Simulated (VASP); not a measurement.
A cell of SnTe (rock salt) near equilibrium:

```yaml
crystal:
  lattice:
    - [0.00000, 3.20223, 3.20223]
    - [3.20223, 0.00000, 3.20223]
    - [3.20223, 3.20223, 0.00000]
  atoms:
    - { symbol: Sn, position: [0.00000, 0.00000, 0.00000] }
    - { symbol: Te, position: [0.50000, 0.50000, 0.50000] }
```

Calculation: PBE GGA, VASP's PBE PAW potentials (set 64) (plane waves; VASP 6.6.1).

Unless said otherwise, spin-orbit coupling is left out, though it shifts the bands of the heavy elements here.

```tsv
run	ΔE (meV/atom)	σxx	σyy	σzz	largest shear component, with its sign (GPa)	largest force (eV/Å)	gap (eV)
as it is	0.0	0.12	0.12	0.12	0.00	0.000	0.04
after one change	-1.0	0.13	0.38	0.13	0.00	0.015	0.25
```
Stress is in GPa, positive when the cell is compressed; gaps are those on the k-mesh, and 0.00 means metallic.

Q: Name the change that produced these shifts.
(A) atom 2 (Te) moved by 0.100 Å along y
(B) isotropic strain of +1.0 %
(C) atom 2 (Te) moved by -0.200 Å along x
(D) biaxial strain of +1.0 % in the yz plane

A: A, atom 2 (Te) moved by 0.100 Å along y

The compound is SnTe in the rock salt structure, which distorts at low temperature.
